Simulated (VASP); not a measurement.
Input of a VASP 6.6.1 run:

The input INCAR:

```
SYSTEM = ZnP
ALGO = Normal
EDIFF = 1E-6
ENCUT = 520
GGA = RE
ISIF = 2
ISMEAR = -1
LASPH = .TRUE.
LCHARG = .FALSE.
LREAL = .FALSE.
LWAVE = .FALSE.
NBANDS = 16
NELM = 80
PREC = Accurate
SIGMA = 0.05
```

File KPOINTS:

```
k-points
0
G
  8 8 8
  0 0 0
```

The input POSCAR:

```
ZnP
1.0
    3.4193851600      0.0000000000      0.0000000000
    0.0000000000      3.4193851600      0.0000000000
    0.0000000000      0.0000000000      3.4193851600
Zn P
1 1
Direct
    0.0000000000      0.0000000000      0.0000000000
    0.5000000000      0.5000000000      0.5000000000
```

The input KPOINTS_OPT:

```
path GXMGRX,MR
15
line-mode
reciprocal
 0.0000000000  0.0000000000  0.0000000000  G
 0.0000000000  0.5000000000  0.0000000000  X

 0.0000000000  0.5000000000  0.0000000000  X
 0.5000000000  0.5000000000  0.0000000000  M

 0.5000000000  0.5000000000  0.0000000000  M
 0.0000000000  0.0000000000  0.0000000000  G

 0.0000000000  0.0000000000  0.0000000000  G
 0.5000000000  0.5000000000  0.5000000000  R

 0.5000000000  0.5000000000  0.5000000000  R
 0.0000000000  0.5000000000  0.0000000000  X

 0.5000000000  0.5000000000  0.0000000000  M
 0.5000000000  0.5000000000  0.5000000000  R
```

Potentials or basis: VASP PAW PBE potentials, release 64 (Zn, P).

Command:

```console
$ cat potpaw_PBE.64/Zn/POTCAR potpaw_PBE.64/P/POTCAR > POTCAR
$ mpirun -np 1 vasp_std > vasp.out
```

Predict the band gap along the path.

none (metal or under the smearing width).

Predict the pressure.

-10.7 GPa.

Levels at the corners of the path, in eV from the Fermi level:
```
point  band 7  band 8  band 9  band 10  band 11  band 12
    Γ   -0.19   -0.16   -0.16    -0.16     5.50     5.50
    X   -5.72    1.17    1.17     3.93     4.41     6.30
    X   -5.72    1.17    1.17     3.93     4.41     6.30
    M   -3.94   -3.94   -1.89     1.62     7.89     7.89
    M   -3.94   -3.94   -1.89     1.62     7.89     7.89
    Γ   -0.19   -0.16   -0.16    -0.16     5.50     5.50
    Γ   -0.19   -0.16   -0.16    -0.16     5.50     5.50
    R   -1.72   -1.72   -1.72     1.14     1.27     1.27
    R   -1.72   -1.72   -1.72     1.14     1.27     1.27
    X   -5.72    1.17    1.17     3.93     4.41     6.30
    M   -3.94   -3.94   -1.89     1.62     7.89     7.89
    R   -1.72   -1.72   -1.72     1.14     1.27     1.27
```

Caveat: the PAW data sets were made with another functional, which shifts forces and pressure a little.

Timing: the revPBE band structure behind this (2 atoms in its input) took 25 s of wall time on one MPI rank of Intel Xeon Platinum 8488C (Sapphire Rapids). The host was shared, so the time is rough.
